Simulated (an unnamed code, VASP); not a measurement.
## Cross-check of Ge (linear Ge chain) between VASP and the unnamed code

One calculation is typed for both programs; each brings its own data sets. How far apart do they land? The structure shown is the end of the unnamed-code relaxation below.

Method: plane waves, with VASP 6.6.1 beside it; PBE, in the unnamed code.

## 1. Starting point

The cell holds 1 atom: 1 Ge. Cell: a = 7.500 Å, b = 7.500 Å, c = 2.356 Å, α = 90.0°, β = 90.0°, γ = 90.0°. Vacuum lies along a and b. The structure's axis is c.

## 2. The unnamed code: relaxation, PBE

The unnamed code runs on its default PAW (the set named soft_2) files.

This run makes the geometry at which the two programs are then compared.

input.yaml

```yaml
crystal:
  lattice:
    - [7.5, 0.0, 0.0]
    - [0.0, 7.5, 0.0]
    - [0.0, 0.0, 2.232]
  atoms:
    - { symbol: Ge, position: [0.5, 0.5, 0.0], spin: 0.3 }
magnetization:
  spin_polarized: true
kpoints:
  mp_grid: { grid: [1, 1, 36] }
scf:
  occupations: { method: fermi_dirac, width: 0.05 }
hamiltonian:
  xc: pbe
relax:
  cell: { fix: [a, b, alpha, beta, gamma] }
  max_steps: 60
```

Command:

```
$ dft run input.yaml --threads 4 --pin off --max-ram 8192MiB --backend cpu --events-out ev --progress --plain --runs-dir out
```

Numbers of over 12 decimals in the logs are rounded to 6 here.

The log of the run:

```text
Engine: dft, aarch64-unknown-linux-gnu
Pseudopotentials: kind: paw
Pseudopotential: Ge, paw, valence charge 14, recommended cutoff 420 eV (normal), Ge.paw
Functional definition: PBE
  parameter kappa = 0.804
  parameter beta = 0.066725
  exchange = pbe_x(kappa = kappa, mu = beta*pi^2/3)
  correlation = pbe_c(beta = beta)
Crystal: 1 atoms, lattice volume = 125.550 Å³
Basis set: ecut = 420 eV, 2463 PW (Γ), exchange–correlation on 108×108×30 points (8 copies of the dense FFT grid, shifted against one another)
Bands: 12, of which v1, the nominal top of the filled ones, is band 7 counted from 1 (6 counted from 0)
Symmetry: 16 space group operations
Space group: P4/mmm (ITA 123), of the structure as read, at distance tolerance 5.0e-5 Å
Magnetic group: BNS 123.339 (UNI 999), of the structure as read, at distance tolerance 5.0e-5 Å
k-points: 19 of 36
Non-local potential: Ge, projectors of the file, l = 0: 2, l = 1: 2, l = 2: 3, l = 3: 1
PAW form: soft (Blöchl's): semilocal exchange-correlation on the pseudo side does not see the compensation charge
PAW one-centre angular grid: Ge, 590 points (default); XC on 64 Gauss nodes
Initial density: superposition of atomic densities (neutral atoms: chi_scale 0, normalization atom)
Starting moments: Σ|m| = 0.3 μB on 1 of 1 site
Initial wavefunctions: pseudopotential atomic-orbital guess
Functional: x = pbe(κ = 0.804, μ = 0.219515), c = pbe(β = 0.066725)
iter 1 solved again at ethr=1.69e-3 eV; its pass at ethr=3.10e-3 eV (dr2=2.36e-1 eV) is discarded
SCF iter   1: F=—  HF=-4293.416451 eV  |F-HF|=—  |Δ(HF+E_count)|=         —  Δρ=1.36e-2 (↑1.34e-2 ↓1.36e-2)  dr2=2.40e-1  dr2_m=1.74e-1  M=0.038 μB ∫|m|=0.038 μB  β_m=0.30  ethr=1.69e-3  ⟨swp⟩=1.0  Hψ=3553  notcnv=0
preconditioner: auto → Resta (q_TF=auto, 1.893 Å⁻¹)  ε∞=1.4  [insulator: Δε(μ)=0.273 eV  Ē_g=10.599 eV  σ=0.050 eV  W_gap=0.64  n_scr=20 (ndim 8)  ℏωp=6.6 eV  f_vac=0.652  D(μ)=0.84/eV (n_scr^D=4)  ε∞_Penn≈1.4  vacuum switching on, ρ_ref=8.1e-3 e/Å³]
spin=Collinear: Resta preconditioning applied to the charge; magnetization (m = ρ↑ − ρ↓) channel mixes plain (no charge-response kernel on spin).
SCF iter   2: F=—  HF=-4293.368333 eV  |F-HF|=—  |Δ(HF+E_count)|=   4.81e-2  Δρ=9.49e-3 (↑9.30e-3 ↓9.49e-3)  dr2=9.28e-2  dr2_m=8.71e-2  M=0.035 μB ∫|m|=0.035 μB  β_m=0.30  ethr=1.69e-3  ⟨swp⟩=2.0  Hψ=616  notcnv=0
SCF iter   3: F=—  HF=-4293.342509 eV  |F-HF|=—  |Δ(HF+E_count)|=   2.58e-2  Δρ=6.38e-3 (↑6.01e-3 ↓6.38e-3)  dr2=2.26e-3  dr2_m=4.34e-2  M=0.027 μB ∫|m|=0.027 μB  β_m=0.30  ethr=6.63e-4  ⟨swp⟩=2.6  Hψ=805  notcnv=0
SCF iter   4: F=—  HF=-4293.344402 eV  |F-HF|=—  |Δ(HF+E_count)|=   1.89e-3  Δρ=4.51e-3 (↑4.19e-3 ↓4.51e-3)  dr2=5.27e-4  dr2_m=2.16e-2  M=0.022 μB ∫|m|=0.022 μB  β_m=0.30  ethr=1.61e-5  ⟨swp⟩=2.0  Hψ=719  notcnv=0  defer=2
SCF iter   5: F=—  HF=-4293.345379 eV  |F-HF|=—  |Δ(HF+E_count)|=   9.77e-4  Δρ=3.12e-3 (↑2.99e-3 ↓3.12e-3)  dr2=2.08e-5  dr2_m=1.07e-2  M=0.018 μB ∫|m|=0.018 μB  β_m=0.30  ethr=3.76e-6  ⟨swp⟩=2.6  Hψ=685  notcnv=0  defer=2
SCF iter   6: F=—  HF=-4293.345903 eV  |F-HF|=—  |Δ(HF+E_count)|=   5.24e-4  Δρ=2.16e-3 (↑2.16e-3 ↓2.16e-3)  dr2=1.25e-6  dr2_m=5.35e-3  M=0.014 μB ∫|m|=0.014 μB  β_m=0.30  ethr=1.49e-7  ⟨swp⟩=2.2  Hψ=765  notcnv=0  defer=2
SCF iter   7: F=—  HF=-4293.346187 eV  |F-HF|=—  |Δ(HF+E_count)|=   2.84e-4  Δρ=1.52e-3 (↑1.52e-3 ↓1.52e-3)  dr2=2.89e-7  dr2_m=2.67e-3  M=0.012 μB ∫|m|=0.012 μB  β_m=0.30  ethr=8.96e-9  ⟨swp⟩=2.0  Hψ=786  notcnv=0  defer=2
Mixer restart at iter 7: flushing history
spin-set hold released at iteration 7 (site moments contracting): the magnetisation degrees of freedom join the quasi-Newton model from the next iteration; the mixer history was flushed
SCF iter   8: F=—  HF=-4293.346341 eV  |F-HF|=—  |Δ(HF+E_count)|=   1.54e-4  Δρ=1.08e-3 (↑1.07e-3 ↓1.08e-3)  dr2=1.68e-7  dr2_m=1.33e-3  M=0.009 μB ∫|m|=0.010 μB  β_m=0.65  ethr=2.06e-9  ⟨swp⟩=2.2  Hψ=735  notcnv=0  defer=2
[...]
the starting moments were not kept: the SCF closed with an absolute magnetisation of 6.5e-6 μB, where they sum to 0.3 μB in size (1 site). That is at most 0.1 of that sum. Measured as dr2_m measures the in/out step, that magnetisation stands 3.9e-12 eV from none, at or under the dr2_threshold of 1.0e-7 eV: it is no larger than a step whose dr2_m would equal this threshold.
SCF 5 converged in 6 iterations: F = -4293.436382 eV  dr2 = 9.00e-12
relax step   5: F+E_penalty+E_count = -4293.43638219 eV  Δ(F+E_penalty+E_count) = -3.054e-4 eV  max|allowed force component| = 0.000e0 eV/Å  Δτ_max = 0.0000 Å  P = +0.124 GPa  Ω = 132.516 Å³  energy of the carried Pulay correction = -2.143e-4 eV  fix = [a, b, alpha, beta, gamma]  reactions: a +0.175, b +0.175 GPa  (6 SCF iters, dr2 threshold 1.00e-7 eV, accepted)
Basis set: ecut = 420 eV, 2583 PW (Γ), exchange–correlation on 108×108×32 points (8 copies of the dense FFT grid, shifted against one another)
Initial wavefunctions: pseudopotential atomic-orbital guess (no wavefunctions were taken with the density)
[...]
preconditioner: auto → Resta (q_TF=auto, 1.876 Å⁻¹)  ε∞=1.4  [insulator: Δε(μ)=0.318 eV  Ē_g=9.708 eV  σ=0.050 eV  W_gap=0.74  n_scr=20 (ndim 8)  ℏωp=6.5 eV  f_vac=0.674  D(μ)=0.88/eV (n_scr^D=4)  ε∞_Penn≈1.4  vacuum switching on, ρ_ref=6.8e-3 e/Å³]
spin=Collinear: Resta preconditioning applied to the charge; magnetization (m = ρ↑ − ρ↓) channel mixes plain (no charge-response kernel on spin).
[...]
SCF iter   7: F=—  HF=-4293.436366 eV  |F-HF|=—  |Δ(HF+E_count)|=   3.77e-7  Δρ=7.84e-8 (↑7.84e-8 ↓7.65e-8)  dr2=7.23e-11  dr2_m=9.94e-15  M=0.000 μB ∫|m|=0.000 μB  β_m=0.86  ethr=4.34e-11  ⟨swp⟩=2.0  Hψ=540  notcnv=0
SCF iter   8: F=—  HF=-4293.436718 eV  |F-HF|=—  |Δ(HF+E_count)|=   3.52e-4  Δρ=1.34e-6 (↑1.34e-6 ↓1.34e-6)  dr2=2.90e-8  dr2_m=2.53e-15  M=0.000 μB ∫|m|=0.000 μB  β_m=0.86  ethr=1.00e-12  ⟨swp⟩=8.7  Hψ=2166  notcnv=0
SCF iter   9: F=—  HF=-4293.436718 eV  |F-HF|=—  |Δ(HF+E_count)|=   1.01e-9  Δρ=1.32e-6 (↑1.32e-6 ↓1.32e-6)  dr2=2.82e-8  dr2_m=2.47e-15  M=0.000 μB ∫|m|=0.000 μB  β_m=0.62  ethr=1.00e-12  ⟨swp⟩=2.0  Hψ=554  notcnv=0
SCF iter  10: F=—  HF=-4293.436718 eV  |F-HF|=—  |Δ(HF+E_count)|=   2.35e-8  Δρ=1.74e-6 (↑1.74e-6 ↓1.73e-6)  dr2=4.80e-8  dr2_m=4.26e-15  M=0.000 μB ∫|m|=0.000 μB  β_m=0.42  ethr=1.00e-12  ⟨swp⟩=3.0  Hψ=831  notcnv=0
SCF iter  11: F=—  HF=-4293.436718 eV  |F-HF|=—  |Δ(HF+E_count)|=   4.07e-8  Δρ=6.46e-7 (↑6.46e-7 ↓6.44e-7)  dr2=7.06e-9  dr2_m=1.90e-15  M=0.000 μB ∫|m|=0.000 μB  β_m=0.71  ethr=1.00e-12  ⟨swp⟩=3.0  Hψ=814  notcnv=0
SCF iter  12: F=—  HF=-4293.436718 eV  |F-HF|=—  |Δ(HF+E_count)|=   3.27e-9  Δρ=6.92e-7 (↑6.92e-7 ↓6.91e-7)  dr2=7.90e-9  dr2_m=1.85e-15  M=0.000 μB ∫|m|=0.000 μB  β_m=0.78  ethr=1.00e-12  ⟨swp⟩=2.0  Hψ=534  notcnv=0
SCF iter  13: F=—  HF=-4293.436718 eV  |F-HF|=—  |Δ(HF+E_count)|=   8.50e-9  Δρ=2.91e-8 (↑2.91e-8 ↓2.86e-8)  dr2=1.30e-11  dr2_m=2.85e-16  M=0.000 μB ∫|m|=0.000 μB  β_m=0.89  ethr=1.00e-12  ⟨swp⟩=3.0  Hψ=808  notcnv=0
SCF iter  14: F=—  HF=-4293.436718 eV  |F-HF|=—  |Δ(HF+E_count)|=  7.28e-11  Δρ=7.54e-8 (↑7.52e-8 ↓7.54e-8)  dr2=9.15e-11  dr2_m=3.25e-17  M=0.000 μB ∫|m|=0.000 μB  β_m=0.75  ethr=1.00e-12  ⟨swp⟩=6.0  Hψ=1571  notcnv=0  recentre
SCF iter  15: F=—  HF=-4293.436718 eV  |F-HF|=—  |Δ(HF+E_count)|=  3.18e-11  Δρ=6.20e-8 (↑6.18e-8 ↓6.20e-8)  dr2=6.21e-11  dr2_m=3.62e-17  M=0.000 μB ∫|m|=0.000 μB  β_m=0.87  ethr=1.00e-12  ⟨swp⟩=1.0  Hψ=456  notcnv=0
SCF iter  16: F=-4293.436718 eV  HF=-4293.436718 eV  |F-HF|=1.82e-12  |Δ(HF+E_count)|=  6.28e-11  Δρ=4.50e-10 (↑3.81e-10 ↓4.50e-10)  dr2=8.69e-16  dr2_m=2.27e-17  M=0.000 μB ∫|m|=0.000 μB  ethr=1.00e-12  ⟨swp⟩=3.8  Hψ=1702  notcnv=0
the starting moments were not kept: the SCF closed with an absolute magnetisation of 1.3e-8 μB, where they sum to 0.3 μB in size (1 site). That is at most 0.1 of that sum. Measured as dr2_m measures the in/out step, that magnetisation stands 1.6e-17 eV from none, at or under the dr2_threshold of 1.0e-11 eV: it is no larger than a step whose dr2_m would equal this threshold.
SCF 6 converged in 16 iterations: F = -4293.436718 eV  dr2 = 8.69e-16
relax step   6: F+E_penalty+E_count = -4293.43671837 eV  Δ(F+E_penalty+E_count) = -3.362e-4 eV  max|allowed force component| = 0.000e0 eV/Å  Δτ_max = 0.0000 Å  P = +0.128 GPa  Ω = 132.516 Å³  fix = [a, b, alpha, beta, gamma]  reactions: a +0.176, b +0.176 GPa  stress off target by 3.28e-2 GPa on what of the cell is left free  SCF on the basis re-selected at this cell (its energy is not comparable with the rows above)  (16 SCF iters)
basis re-selected at this cell: Δ(F+E_penalty+E_count) = -3.362e-4 eV, ΔP = +0.004 GPa vs the last step (what re-selecting the basis moved, of the pressure what is left beyond the Pulay correction that the steps carried, after the strain that the cell walked since its last selection, with what the two solves' SCF thresholds leave and, on support functions, any second-order correction that the steps lacked; it is no measure of the basis error at this ecutwfc). The dense FFT grid was sized anew with the basis: this SCF ran on 54×54×16 points, the steps before it on 54×54×15, so part of this shift can come from that change (see relax.cell in the input reference). [rest of the remark cut]
SCF converged after 16 iterations
Magnetization: 0.0000 μB (7.0000 up, 7.0000 down)
Absolute magnetization: 0.0000 μB (∫|ρ↑−ρ↓|, with the PAW one-centre terms)
Spin contamination: 0.0000 ħ² per cell (⟨S²⟩ above its minimum at these occupations)
Per-site moments (μB) at R_I (Å): [(2.9442510437377013e-9, 0.971784)]
Free energy (F): -4293.436718 eV
Harris-Foulkes:  -4293.436718 eV  (|F-HF|=1.82e-12)
Internal energy: -4293.429772 eV  (E = F + TS)
E sigma→0 (E₀):  -4293.433245 eV
Entropy (-TS):   -0.006946 eV (-6.946 meV/atom)
Fermi energy:    -2.628102 eV
--- Per-component energies (eV) ---
  E_band       = -297.822684
  E_kinetic    = 109.034560
  E_local      = -4358.501690  (includes V_loc(G=0)·N_el)
  E_nonlocal   = 415.518703
  E_hartree    = 1952.650147
  E_xc         = -73.903563
  E_vxc        = -62.124548  (∫ρ·V_xc dr)
  E_paw        = -2016.611125  (= ΣΔE_a)
  E_vpaw       = -307.050289  (= ΣTr[D̂ρ^β])
  E_aug_tail   = 0.000287  (compensation charges beyond the density's cutoff)
  E_ewald      = -321.617091
  E_smearing   = -0.006946  (= −TS)
  E_closure    = -0.000000  (closes the sum)
  Σ components = -4293.436718   (vs F -4293.436718, Δ=0.00e0)
--- Forces (eV/Å), atoms counted from 1 ---
  atom   1  Ge     0.00000000     0.00000000     0.00000000
  max |Σ_I F_I| component: 1.01e-28 eV/Å
--- Stress (GPa, compression-positive) ---
        0.175700       0.000000       0.000000
        0.000000       0.175700       0.000000
        0.000000       0.000000       0.032804
  P = ⅓ Tr σ = 0.1281 GPa (1.281 kbar)
--- Relaxed structure (5 steps of the walk, 5 accepted, 1 SCFs on fresh bases) ---
  F+E_penalty+E_count = -4293.43671837 eV   max|allowed force component| = 0.000e0 eV/Å   (the final SCF, on the basis selected at the relaxed cell)
  cell:  # Å, volume = 132.5159 Å³
    - [7.5, 0.0, 0.0]
    - [0.0, 7.5, 0.0]
    - [0.0, 0.0, 2.355839]
  atoms:
    - { symbol: Ge, position: [0.5, 0.5, 0.0] }
```

The job ended after 6.3 s (4 threads of Arm Neoverse V2, shared host).

## 3. VASP: single point, PBE

The same cell, functional, mesh and smearing now go to VASP, with its own data sets.

Lines of VASP's logs that name or quote its potential files are left out.

INCAR

```
SYSTEM = Ge
PREC = Accurate
ENCUT = 500
EDIFF = 1E-06
NELM = 200
ISMEAR = -1
SIGMA = 0.05
LREAL = .FALSE.
ALGO = Normal
GGA = PE
NBANDS = 13
ISPIN = 2
MAGMOM = 0
LORBIT = 11
LWAVE = .FALSE.
LCHARG = .FALSE.
ISIF = 2
LASPH = .TRUE.
GGA_COMPAT = .FALSE.
```

POSCAR

```
Ge
1.0
    7.5000000000      0.0000000000      0.0000000000
    0.0000000000      7.5000000000      0.0000000000
    0.0000000000      0.0000000000      2.3558388979
Ge
1
Direct
    0.5000000000      0.5000000000      0.0000000000
```

KPOINTS

```
Automatic mesh
0
Gamma
1 1 36
0 0 0
```

The projector-augmented-wave data sets are Ge_d (PBE family, release 64).

Command:

```
$ mpirun -np 1 vasp_std
```

The log of the run:

```text
[banner, memory and clock lines left out]
running    1 mpi-ranks, on    1 nodes
 distrk:  each k-point on    1 cores,    1 groups
 distr:  one band on    1 cores,    1 groups

 POSCAR found type information on POSCAR Ge
 POSCAR found :  1 types and       1 ions
 LDA part: xc-table for (Slater+PW92), standard interpolation
 POSCAR, INCAR and KPOINTS ok, starting setup
 FFT: planning ... GRIDC
 FFT: planning ... GRID_SOFT
 FFT: planning ... GRID
 WAVECAR not read
 entering main loop
       N       E                     dE             d eps       ncg     rms          rms(c)
DAV:   1     0.669590397626E+02    0.66959E+02   -0.71991E+03   988   0.124E+03
DAV:   2     0.480950381383E+01   -0.62150E+02   -0.57507E+02  1096   0.249E+02
DAV:   3    -0.271893028990E+01   -0.75284E+01   -0.74814E+01  1169   0.833E+01
DAV:   4    -0.302151598768E+01   -0.30259E+00   -0.30181E+00  1217   0.192E+01
DAV:   5    -0.303667747820E+01   -0.15161E-01   -0.15161E-01  1379   0.422E+00    0.152E+00
DAV:   6    -0.299378544974E+01    0.42892E-01   -0.20465E-02  1058   0.113E+00    0.836E-01
DAV:   7    -0.297202501592E+01    0.21760E-01   -0.34551E-02  1048   0.132E+00    0.101E-01
DAV:   8    -0.297149370663E+01    0.53131E-03   -0.35499E-03  1194   0.363E-01    0.664E-02
DAV:   9    -0.297150014694E+01   -0.64403E-05   -0.19452E-04  1101   0.132E-01    0.270E-02
DAV:  10    -0.297166838477E+01   -0.16824E-03   -0.55956E-05   988   0.589E-02    0.157E-02
DAV:  11    -0.297171314166E+01   -0.44757E-04   -0.18685E-05   988   0.265E-02    0.101E-02
DAV:  12    -0.297176368381E+01   -0.50542E-04   -0.13657E-05  1033   0.165E-02    0.562E-03
DAV:  13    -0.297180718724E+01   -0.43503E-04   -0.26383E-06   998   0.169E-02    0.168E-03
DAV:  14    -0.297182452258E+01   -0.17335E-04   -0.15289E-06   998   0.532E-03    0.201E-03
DAV:  15    -0.297182537212E+01   -0.84954E-06   -0.11285E-07   739   0.509E-03
   1 F= -.29718254E+01 E0= -.29683568E+01  d E =-.693714E-02  mag=    -0.0000
```

From OUTCAR (step 3):

```text
ion  position               nearest neighbor table
   1  0.500  0.500  0.000-

  LATTYP: Found a simple tetragonal cell.
 ALAT       =     7.5000000000
 C/A-ratio  =     0.3141118531

 Subroutine GETGRP returns: Found 16 space group operations
 (whereof 16 operations were pure point group operations)

The static configuration has the point symmetry D_4h.

 Found     19 irreducible k-points:

   k-points           NKPTS =     19   k-points in BZ     NKDIM =     19   number of bands    NBANDS=     13

   dimension x,y,z NGX =    56 NGY =   56 NGZ =   18
   dimension x,y,z NGXF=   112 NGYF=  112 NGZF=   36

   ENCUT  =  500.0 eV  36.75 Ry    6.06 a.u.  13.67 13.67  4.30*2*pi/ulx,y,z

   NELECT =      14.0000    total number of electrons

 k-points in reciprocal lattice and weights: Automatic mesh
   0.00000000  0.00000000  0.00000000       0.028
   0.00000000  0.00000000  0.02777778       0.056
   0.00000000  0.00000000  0.05555556       0.056
   0.00000000  0.00000000  0.08333333       0.056
   0.00000000  0.00000000  0.11111111       0.056
   0.00000000  0.00000000  0.13888889       0.056
   0.00000000  0.00000000  0.16666667       0.056
   0.00000000  0.00000000  0.19444444       0.056
   0.00000000  0.00000000  0.22222222       0.056
[...]
0.00000000  0.00000000  0.47222222       0.056
   0.00000000  0.00000000  0.50000000       0.028

 average (electrostatic) potential at core
       1 -82.3083

 E-fermi :  -3.2441

 spin component 1
 k-point     1 :       0.0000    0.0000    0.0000
  band No.  band energies     occupation
    ...
      4     -27.5057      1.00000
      5     -27.5057      1.00000
      6     -13.1579      1.00000
      7      -4.3551      1.00000
      8      -4.3551      1.00000
      9       0.1925      0.00000
     10       1.7732      0.00000
     11       3.0855      0.00000
     12       3.5042      0.00000
     13       3.5042      0.00000

 k-point     2 :       0.0000    0.0000    0.0278
  band No.  band energies     occupation
    ...
      4     -27.5076      1.00000
      5     -27.5076      1.00000
      6     -13.1379      1.00000
      7      -4.3332      1.00000
      8      -4.3332      1.00000
      9       0.2129      0.00000
     10       1.7940      0.00000
     11       3.1061      0.00000
     12       3.5252      0.00000
     13       3.5252      0.00000

 k-point     3 :       0.0000    0.0000    0.0556
  band No.  band energies     occupation
    ...
      4     -27.5133      1.00000
      5     -27.5133      1.00000
      6     -13.0780      1.00000
      7      -4.2677      1.00000
      8      -4.2677      1.00000
      9       0.2741      0.00000
     10       1.8563      0.00000
     11       3.1679      0.00000
     12       3.5881      0.00000
     13       3.5881      0.00000

 k-point     4 :       0.0000    0.0000    0.0833
  band No.  band energies     occupation
    ...
      4     -27.5225      1.00000
      5     -27.5225      1.00000
      6     -12.9780      1.00000
      7      -4.1587      1.00000
      8      -4.1587      1.00000
      9       0.3759      0.00000
     10       1.9601      0.00000
     11       3.2709      0.00000
     12       3.6928      0.00000
     13       3.6928      0.00000

 k-point     5 :       0.0000    0.0000    0.1111
  band No.  band energies     occupation
    ...
      4     -27.5349      1.00000
      5     -27.5349      1.00000
      6     -12.8375      1.00000
      7      -4.0066      1.00000
      8      -4.0066      1.00000
      9       0.5181      0.00000
     10       2.1055      0.00000
     11       3.4150      0.00000
     12       3.8393      0.00000
     13       3.8393      0.00000

 k-point     6 :       0.0000    0.0000    0.1389
  band No.  band energies     occupation
    ...
      4     -27.5503      1.00000
      5     -27.5503      1.00000
      6     -12.6563      1.00000
      7      -3.8119      0.99999
      8      -3.8119      0.99999
      9       0.7001      0.00000
     10       2.2924      0.00000
     11       3.6004      0.00000
     12       4.0274      0.00000
     13       4.0274      0.00000

  Total        0.1284385      0.1284385      0.0009558      0.0000000      0.0000000     -0.0000000
  in kB        1.5528797      1.5528797      0.0115562      0.0000000      0.0000000     -0.0000000
  external PRESSURE =       1.0391052 kB  Pullay stress =       0.0000000 kB

  energy-cutoff  :      500.00
  volume of cell :      132.52
      direct lattice vectors                 reciprocal lattice vectors
     7.500000000  0.000000000  0.000000000     0.133333333  0.000000000  0.000000000
     0.000000000  7.500000000  0.000000000     0.000000000  0.133333333  0.000000000
     0.000000000  0.000000000  2.355838898     0.000000000  0.000000000  0.424477243

 POSITION                                       TOTAL-FORCE (eV/Angst)
 -----------------------------------------------------------------------------------
      3.75000      3.75000      0.00000         0.000000      0.000000      0.000000
 -----------------------------------------------------------------------------------
    total drift:                                0.000000      0.000000      0.000000

  FREE ENERGIE OF THE ION-ELECTRON SYSTEM (eV)
  ---------------------------------------------------
  free  energy   TOTEN  =        -2.9718253721 eV

  energy  without entropy=       -2.9648882306  energy(sigma->0) =       -2.96835680

 total charge
# of ion       s       p       d       tot
------------------------------------------
    1        1.243   1.008   9.987  12.238

 magnetization (x)
# of ion       s       p       d       tot
------------------------------------------
    1        0.000  -0.000   0.000   0.000

[... 6 further parts left out ...]
```

## 4. Differences

Known differences besides the potentials themselves: the cutoff is 420 eV in the unnamed code and 500 eV in VASP; the unnamed code's pressure holds a Pulay correction, VASP's none. Total energies have different zeros and are not compared.

Both answers:

| quantity | unnamed code | VASP | difference |
| --- | --- | --- | --- |
| pressure (GPa) | 0.13 | 0.10 | +0.02 |

## 5. Results

```yaml
difference_in_pressure_single_point_pbe: 0.024 GPa
```

In words: The difference in pressure is 0.024 GPa (single point, PBE), within the 1 GPa picked in this series as the mark of a large difference. How closely two codes agree says nothing of how well the functional describes the real material.

[Lines on the potential files, build, host, timing and source positions are cut from VASP's logs without a mark.]

[Logs are printed without paths, hosts, clocks, repeated set-up lines and the standing remarks that a program may print on its own settings, such as how far it seeks lower states.]

[Hosts, paths, dates, database ids (printed as entryN), source tags and the programs' standing remarks are cut or masked in the printed files.]

[VASP runs that did not converge can be left out without a line of their own.]
